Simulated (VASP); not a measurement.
# Mg32HO32 (a cell with a defect) in VASP: single point with PBEsol

Aim: the single point of Mg32HO32 (a cell with a defect) with PBEsol.

Everything below comes from runs of VASP 6.6.1. Logs are shortened: lines on timing, memory, paths and dates and some standing lists are left out, and cuts for length are marked.

**1. The cell of the first run**

The cell holds a defect, 65 atoms: a = 8.429 Å, b = 8.429 Å, c = 8.429 Å, α = 90.00°, β = 90.00°, γ = 90.00°.

**2. Single point, PBEsol**

INCAR

```
SYSTEM = Mg32HO32
  PREC = Accurate
  ENCUT = 520
  EDIFF = 1E-6
  ISMEAR = -1
  SIGMA = 0.05
  LREAL = Auto
  LASPH = .TRUE.
  NELM = 60
  ALGO = Normal
  ISIF = 2
  LWAVE = .FALSE.
  LCHARG = .TRUE.
  GGA = PS
  LELF = .TRUE.
  LVHAR = .TRUE.
  NBANDS = 166
  NELECT = 256.0
  ISYM = 0
```

KPOINTS

```
Automatic mesh
0
Gamma
  1 1 1
  0.25 0.25 0.25
```

POSCAR

```
Mg32HO32
1.0
    8.4288080000      0.0000000000      0.0000000000
    0.0000000000      8.4288080000      0.0000000000
    0.0000000000      0.0000000000      8.4288080000
O Mg H
32 32 1
Direct
    0.2501520000      0.9996010000      0.0013560000
    0.2493550000      0.0002160000      0.4998560000
    0.2515420000      0.4997970000      0.0017480000
    0.2450210000      0.4999640000      0.4954960000
    0.7511220000      0.9984660000      0.0016350000
    0.7508500000      0.9995780000      0.5006650000
    0.7534710000      0.4984480000      0.0039440000
    0.7512700000      0.4997880000      0.5020360000
    0.0000700000      0.2483650000      0.0017590000
    0.9998110000      0.2546920000      0.4956860000
    0.0014210000      0.7464290000      0.0039380000
    0.0000880000      0.7485650000      0.5020050000
    0.5002940000      0.2497120000      0.0013470000
    0.4996380000      0.2505240000      0.4998610000
    0.5014260000      0.7487580000      0.0016350000
    0.5002900000      0.7490080000      0.5006600000
    0.0005190000      0.9948290000      0.2510300000
    0.0004940000      0.9996580000      0.7507100000
    0.0016750000      0.4980550000      0.2520630000
    0.0005130000      0.4993670000      0.7556260000
    0.5002100000      0.9996680000      0.2510220000
    0.5002250000      0.9996500000      0.7507510000
    0.5051420000      0.4993650000      0.2510370000
    0.5001970000      0.4993740000      0.7506880000
    0.2451640000      0.2547290000      0.2503430000
    0.2493550000      0.2505250000      0.7501440000
    0.2514880000      0.7485990000      0.2505870000
    0.2501600000      0.7490160000      0.7507860000
    0.7512550000      0.2483860000      0.2505870000
    0.7508340000      0.2496930000      0.7508040000
    0.7534870000      0.7464100000      0.2519450000
    0.7511170000      0.7487610000      0.7519380000
    0.0006480000      0.9966590000      0.9985790000
    0.0002820000      0.9986670000      0.5028210000
    0.0022620000      0.4976020000      0.9954940000
    0.9937510000      0.5060780000      0.5225590000
    0.5006170000      0.9992480000      0.0001050000
    0.4998620000      0.0000010000      0.5016300000
    0.5032370000      0.4992230000      0.9985570000
    0.5012510000      0.4995940000      0.5028230000
    0.2506780000      0.2491850000      0.0003590000
    0.2493720000      0.2504600000      0.4998700000
    0.2517320000      0.7503900000      0.9999980000
    0.2507030000      0.7499880000      0.5011750000
    0.7494820000      0.2481270000      0.9999940000
    0.7498880000      0.2491500000      0.5011840000
    0.7511380000      0.7487490000      0.0016300000
    0.7494910000      0.7503880000      0.5022580000
    0.2522900000      0.9986580000      0.2508190000
    0.2511520000      0.0000040000      0.7503590000
    0.2720860000      0.5060580000      0.2442760000
    0.2523150000      0.4995820000      0.7517170000
    0.7480990000      0.9966550000      0.2511500000
    0.7495680000      0.9992200000      0.7511490000
    0.7450180000      0.4975890000      0.2527710000
    0.7480610000      0.4992030000      0.7537270000
    0.9938720000      0.2280570000      0.2443740000
    0.0002880000      0.2475340000      0.7516820000
    0.0022780000      0.7548730000      0.2527710000
    0.0006720000      0.7518260000      0.7537500000
    0.5012290000      0.2475640000      0.2508190000
    0.4998550000      0.2487040000      0.7503550000
    0.5032600000      0.7518190000      0.2511640000
    0.5006420000      0.7503160000      0.7511540000
    0.0698170000      0.4308130000      0.3201060000
```

Potentials or basis: VASP PAW PBE potentials, release 64 (O, Mg, H).

Command:

```
$ cat potpaw_PBE.64/O/POTCAR potpaw_PBE.64/Mg/POTCAR potpaw_PBE.64/H/POTCAR > POTCAR
$ mpirun -np 1 vasp_std > vasp.out
```

OUTCAR:

```text
SYSTEM = Mg32HO32
   PREC = Accurate
   ENCUT = 520
   EDIFF = 1E-6
   ISMEAR = -1
   LREAL = Auto
   LASPH = .TRUE.
   NELM = 60
   ISIF = 2
   GGA = PS
   NELECT = 256.0
   ISYM = 0

 ion  position               nearest neighbor table
   1  0.250  1.000  0.001-  43 2.10  49 2.10  33 2.10  41 2.10  37 2.11  50 2.12
   2  0.249  0.000  0.500-  49 2.10  34 2.10  44 2.11  42 2.11  50 2.11  38 2.11
   3  0.252  0.500  0.002-  51 2.05  35 2.10  52 2.11  43 2.11  41 2.11  39 2.12
   4  0.245  0.500  0.495-  42 2.10  44 2.11  51 2.13  36 2.13  52 2.16  40 2.16
   5  0.751  0.998  0.002-  53 2.10  33 2.10  45 2.10  47 2.10  54 2.11  37 2.11
   6  0.751  1.000  0.501-  48 2.10  34 2.10  53 2.10  46 2.10  54 2.11  38 2.12
[... 10 lines left out ...]
  17  0.001  0.995  0.251-  57 1.97  59 2.02  49 2.12  34 2.12  53 2.13  33 2.13
  18  0.000  1.000  0.751-  60 2.09  58 2.09  33 2.09  34 2.09  50 2.11  54 2.12
  19  0.002  0.498  0.252-  65 0.99  35 2.16  55 2.16  59 2.16  57 2.28  51 2.28  36 2.28
  20  0.001  0.499  0.756-  36 1.97  35 2.02  52 2.12  58 2.12  56 2.13  60 2.13
  21  0.500  1.000  0.251-  63 2.09  61 2.09  53 2.09  49 2.09  38 2.11  37 2.11
  22  0.500  1.000  0.751-  62 2.10  50 2.10  38 2.10  64 2.10  54 2.10  37 2.10
  23  0.505  0.499  0.251-  51 1.97  55 2.02  40 2.12  61 2.12  63 2.13  39 2.13
  24  0.500  0.499  0.751-  40 2.09  56 2.09  52 2.09  39 2.09  62 2.11  64 2.12
  25  0.245  0.255  0.250-  42 2.10  41 2.11  57 2.13  51 2.13  61 2.16  49 2.16
  26  0.249  0.251  0.750-  52 2.10  58 2.10  41 2.11  42 2.11  62 2.11  50 2.11
  27  0.251  0.749  0.251-  51 2.05  59 2.10  49 2.11  44 2.11  43 2.11  63 2.12
  28  0.250  0.749  0.751-  43 2.10  52 2.10  60 2.10  44 2.10  64 2.11  50 2.12
  29  0.751  0.248  0.251-  57 2.05  55 2.10  61 2.11  45 2.11  46 2.11  53 2.12
  30  0.751  0.250  0.751-  45 2.10  58 2.10  56 2.10  46 2.10  54 2.11  62 2.12
  31  0.753  0.746  0.252-  59 2.10  55 2.10  63 2.11  53 2.11  47 2.11  48 2.11
  32  0.751  0.749  0.752-  60 2.10  56 2.10  48 2.10  47 2.10  54 2.11  64 2.11
  33  0.001  0.997  0.999-  18 2.09   1 2.10   5 2.10  11 2.11   9 2.12  17 2.13  57 2.85  60 2.92
                            59 2.96  43 2.96  47 2.96  58 2.97  54 2.97  50 2.97  41 3.00  45 3.00
  34  0.000  0.999  0.503-  18 2.09   2 2.10   6 2.10  12 2.11  17 2.12  10 2.16  57 2.91  59 2.94
                            58 2.97  60 2.97  50 2.97  54 2.97  48 2.97  44 2.97  46 2.99  42 2.99
[... 45 lines left out ...]
                            33 2.85  49 2.91  34 2.91  45 2.92  46 2.99  41 2.99  42 3.05  55 3.09
  58  0.000  0.248  0.752-  18 2.09  26 2.10  30 2.10   9 2.11  20 2.12  10 2.16  36 2.91  35 2.94
                            34 2.97  33 2.97  50 2.97  54 2.97  41 2.97  45 2.97  46 2.99  42 2.99
  59  0.002  0.755  0.253-  17 2.02  31 2.10  11 2.10  27 2.10  12 2.10  19 2.16  49 2.94  34 2.94
                            53 2.96  33 2.96  44 2.96  43 2.99  48 2.99  47 2.99  55 3.07  35 3.07
  60  0.001  0.752  0.754-  18 2.09  28 2.10  32 2.10  11 2.11  12 2.12  20 2.13  36 2.84  33 2.92
                            35 2.96  43 2.96  47 2.96  34 2.97  54 2.97  50 2.97  44 3.00  48 3.00
  61  0.501  0.248  0.251-  21 2.09  14 2.10  13 2.10  29 2.11  23 2.12  25 2.16  51 2.91  55 2.94
                            53 2.97  49 2.97  38 2.97  46 2.97  37 2.97  45 2.97  42 2.99  41 2.99
  62  0.500  0.249  0.750-  22 2.10  14 2.11  26 2.11  24 2.11  30 2.12  13 2.12  50 2.96  38 2.96
                            52 2.97  40 2.97  56 2.97  39 2.97  41 2.98  54 2.98  46 2.98  37 2.98
  63  0.503  0.752  0.251-  21 2.09  16 2.10  15 2.10  31 2.11  27 2.12  23 2.13  51 2.84  53 2.92
                            55 2.96  48 2.96  47 2.96  49 2.97  37 2.97  38 2.97  44 3.00  43 3.00
  64  0.501  0.750  0.751-  22 2.10  32 2.11  28 2.11  15 2.11  16 2.11  24 2.12  48 2.97  43 2.97
                            54 2.97  37 2.97  39 2.97  56 2.97  40 2.97  52 2.97  50 2.98  38 2.98
  65  0.070  0.431  0.320-  19 0.99  51 1.93  36 1.93  57 1.93

IMPORTANT INFORMATION: All symmetrisations will be switched off!
NOSYMM: (Re-)initialisation of all symmetry stuff for point group C_1.

----------------------------------------------------------------------------------------

                                     Primitive cell

  volume of cell :     598.8230

  direct lattice vectors                    reciprocal lattice vectors
     8.428808000  0.000000000  0.000000000     0.118640738  0.000000000  0.000000000
     0.000000000  8.428808000  0.000000000     0.000000000  0.118640738  0.000000000
     0.000000000  0.000000000  8.428808000     0.000000000  0.000000000  0.118640738

  length of vectors
     8.428808000  8.428808000  8.428808000     0.118640738  0.118640738  0.118640738

  position of ions in fractional coordinates (direct lattice)
     0.250152000  0.999601000  0.001356000
     0.249355000  0.000216000  0.499856000
     0.251542000  0.499797000  0.001748000
     0.245021000  0.499964000  0.495496000
     0.751122000  0.998466000  0.001635000
[... 160 lines left out ...]
  0.250000 -0.250000  0.250000      2.000000
   k-points           NKPTS =      4   k-points in BZ     NKDIM =      4   number of bands    NBANDS=    166
   number of dos      NEDOS =    301   number of ions     NIONS =     65
   total plane-waves  NPLWV = 262144
   dimension x,y,z NGX =    64 NGY =   64 NGZ =   64
   dimension x,y,z NGXF=   128 NGYF=  128 NGZF=  128
   ions per type =              32  32   1
   NGX,Y,Z   is equivalent  to a cutoff of  12.62, 12.62, 12.62 a.u.
   NGXF,Y,Z  is equivalent  to a cutoff of  25.25, 25.25, 25.25 a.u.
 SYSTEM =  Mg32HO32
   PREC   = accura    normal or accurate (medium, high low for compatibility)
   ISTART =      0    job   : 0-new  1-cont  2-samecut
   ICHARG =      2    charge: 1-file 2-atom 10-const
   ISPIN  =      1    spin polarized calculation?
   LNONCOLLINEAR =      F non collinear calculations
   LSORBIT =      F    spin-orbit coupling
   LASPH  =      T    aspherical Exc in radial PAW
   ENCUT  =  520.0 eV  38.22 Ry    6.18 a.u.  15.67 15.67 15.67*2*pi/ulx,y,z
   NELM   =     60;   NELMIN=  2; NELMDL= -5     # of ELM steps
   EDIFF  = 0.1E-05   stopping-criterion for ELM
   LREAL  =      T    real-space projection
   EDIFFG = 0.1E-04   stopping-criterion for IOM
   NSW    =      0    number of steps for IOM
   IBRION =     -1    ionic relax: 0-MD 1-quasi-New 2-CG
   NFREE  =      0    steps in history (QN), initial steepest desc. (CG)
   ISIF   =      2    stress and relaxation
   ISYM   =      0    0-nonsym 1-usesym 2-fastsym
   POTIM  = 0.5000    time-step for ionic-motion
   TEBEG  =    0.0;   TEEND  =   0.0 temperature during run
   PSTRESS=    0.0 pullay stress
   NELECT =     256.0000    total number of electrons
   NUPDOWN=      -1.0000    fix difference up-down
   EMIN   =  10.00;   EMAX   =-10.00  energy-range for DOS
   EFERMI =   0.00;   METHOD = LEGACY
   ISMEAR =    -1;   SIGMA  =   0.05  broadening in eV -4-tet -1-fermi 0-gaus
   EFERMI_NEDOS =   21; number of points for ismear=-14 and -15
   IALGO  =     38    algorithm
   IMIX   =      4    mixing-type and parameters
     AMIX     =   0.40;   BMIX     =  1.00
     AMIX_MAG =   1.60;   BMIX_MAG =  1.00
  volume/ion in A,a.u.               =       9.21        62.17
  Fermi-wavevector in a.u.,A,eV,Ry     =   1.233262  2.330527 20.693577  1.520935
  Thomas-Fermi vector in A             =   2.367999
   LORBIT       =      0    0 simple, 1 ext, 2 COOP (PROOUT), +10 PAW based schemes
   GGA     = PS    functional components
   LHFCALC =     F    Hartree Fock is set to
   AEXX    =    0.0000 exact exchange contribution
   IVDW    =     0    specifies the selected vdW correction
   LEPSILON=     F    determine dielectric tensor
   LRPA    =     F    only Hartree local field effects (RPA)
 non-spin polarized calculation
  energy-cutoff  :      520.00
  volume of cell :      598.82
 maximum number of plane-waves:     16125
 NGX is ok and might be reduce to    64
   NGX = 31   NGY = 31   NGZ = 31

 number of electron     255.9999959 magnetization

 Free energy of the ion-electron system (eV)
  ---------------------------------------------------
  ext. energy  EPLUGINS =         0.00000000
  ---------------------------------------------------
  free energy    TOTEN  =      -407.44862297 eV

  energy without entropy =     -407.44862297  energy(sigma->0) =     -407.44862297

 E-fermi :   4.2617     XC(G=0): -11.2966

 val. band max:        2.9832102400   @ k =   0.2500   0.2500   0.2500
 cond. band min:       8.4762243305   @ k =  -0.2500  -0.2500   0.2500
 fundamental gap:      5.4930140905
 Fermi energy:         4.2616998331

 k-point     1 :       0.2500    0.2500    0.2500
  band No.  band energies     occupation
      1     -16.5916      2.00000
      2     -13.8852      2.00000
      3     -13.5653      2.00000
      4     -13.5599      2.00000
      5     -13.4446      2.00000
      6     -13.2419      2.00000
[... 561 lines left out ...]
    139      11.5301      0.00000
    140      11.8422      0.00000
 [bands above 140 left out]

------------------------ aborting loop because EDIFF is reached ----------------------------------------

  FORCE on cell =-STRESS in cart. coord.  units (eV):
  Direction    XX          YY          ZZ          XY          YZ          ZX
  --------------------------------------------------------------------------------------
  -------------------------------------------------------------------------------------
  Total       -5.2591764     -5.3092365     -5.2650841      1.8080293      1.8010254     -1.8483261
  in kB      -14.0711578    -14.2050958    -14.0869642      4.8374621      4.8187228     -4.9452779
  external PRESSURE =     -14.1210726 kB  Pullay stress =       0.0000000 kB

 VOLUME and BASIS-vectors are now :
 -----------------------------------------------------------------------------
  energy-cutoff  :      520.00
  volume of cell :      598.82
      direct lattice vectors                 reciprocal lattice vectors
     8.428808000  0.000000000  0.000000000     0.118640738  0.000000000  0.000000000
     0.000000000  8.428808000  0.000000000     0.000000000  0.118640738  0.000000000
     0.000000000  0.000000000  8.428808000     0.000000000  0.000000000  0.118640738

 POSITION                                       TOTAL-FORCE (eV/Angst)
 -----------------------------------------------------------------------------------
      2.10848      8.42544      0.01143         0.003558     -0.000879      0.003122
      2.10177      0.00182      4.21319        -0.006452      0.006326     -0.000754
      2.12020      4.21269      0.01473        -0.000248     -0.003424      0.004450
      2.06523      4.21410      4.17644        -0.002897      0.002018     -0.001340
      6.33106      8.41588      0.01378        -0.000608     -0.002178     -0.000593
      6.32877      8.42525      4.22001         0.002243     -0.001071      0.005116
[... 57 lines left out ...]
      4.21982      6.32427      6.33133         0.001164     -0.001450      0.000933
      0.58847      3.63124      2.69811         0.104775     -0.116367      0.109753
 -----------------------------------------------------------------------------------
    total drift:                                0.032359     -0.044736      0.060370

  FREE ENERGIE OF THE ION-ELECTRON SYSTEM (eV)
  ---------------------------------------------------
  free  energy   TOTEN  =      -407.4486229697 eV

  energy  without entropy=     -407.4486229696  energy(sigma->0) =     -407.44862297
```

It took 32 min on 1 thread of Intel Xeon 8259CL, shared host; peak memory 0.72 GiB.

What came out:

- Free energy: -407.4486 eV
- Largest force: 0.191 eV/Å

Forces in eV/Å, atoms in the order of the input:
```
O    0.004 -0.001  0.003
O   -0.006  0.006 -0.001
O    0.000 -0.003  0.004
O   -0.003  0.002 -0.001
O   -0.001 -0.002 -0.001
O    0.002 -0.001  0.005
O   -0.002 -0.001  0.001
O    0.003 -0.004 -0.001
O    0.005  0.000  0.001
O    0.005  0.009 -0.007
O    0.003 -0.002  0.002
O    0.004 -0.001  0.000
O   -0.002 -0.002  0.004
O   -0.007  0.004 -0.001
O    0.000 -0.002 -0.001
O   -0.003 -0.004  0.005
O    0.006 -0.003  0.006
O    0.006  0.000  0.001
O   -0.102  0.111 -0.098
O    0.006 -0.005  0.002
O   -0.002  0.001  0.006
O    0.000 -0.002  0.003
O    0.002 -0.004  0.004
O   -0.004 -0.005  0.001
O   -0.003  0.006  0.001
O   -0.006  0.004 -0.005
O    0.004 -0.004  0.004
O    0.004 -0.004 -0.001
O    0.004 -0.002  0.005
O    0.003 -0.003 -0.001
O   -0.002  0.000  0.001
O    0.000 -0.001 -0.003
Mg  -0.003  0.004  0.006
Mg  -0.002 -0.003 -0.009
Mg  -0.003  0.004  0.001
Mg   0.000 -0.005 -0.007
Mg   0.003 -0.001 -0.001
Mg   0.002  0.000 -0.002
Mg   0.000  0.002  0.004
Mg   0.001  0.000 -0.009
Mg  -0.001  0.001 -0.003
Mg   0.005 -0.005  0.006
Mg  -0.004  0.000  0.000
Mg  -0.004  0.004 -0.002
Mg   0.003  0.005  0.001
Mg  -0.005  0.003 -0.001
Mg  -0.001  0.002 -0.001
Mg   0.003 -0.001 -0.006
Mg  -0.007  0.000 -0.006
Mg  -0.002  0.000  0.002
Mg  -0.002  0.001 -0.005
Mg  -0.008  0.001  0.002
Mg   0.005  0.003 -0.004
Mg   0.001  0.001  0.001
Mg   0.003  0.006 -0.006
Mg   0.004  0.003  0.001
Mg  -0.002  0.002 -0.001
Mg  -0.003  0.008  0.006
Mg  -0.007 -0.002 -0.007
Mg  -0.005 -0.004 -0.001
Mg   0.002  0.006 -0.006
Mg   0.003  0.003  0.002
Mg  -0.001 -0.004 -0.005
Mg   0.001 -0.001  0.001
H    0.105 -0.116  0.110
```

Levels at points of the mesh, in eV from the Fermi level:
```tsv
k point	band 126	band 127	band 128	band 129	band 130	band 131
(0.25, 0.25, 0.25)	-1.57	-1.29	-1.28	4.22	5.41	5.95
```

Caveat: the k points lie up to 0.75 Å⁻¹ apart; the cell carries a net charge on a neutralising background, which shifts energy and pressure; the cell is charged against a uniform background, so pressure and absolute levels hang on convention; the PAW data sets were made with another functional, which shifts forces and pressure a little.
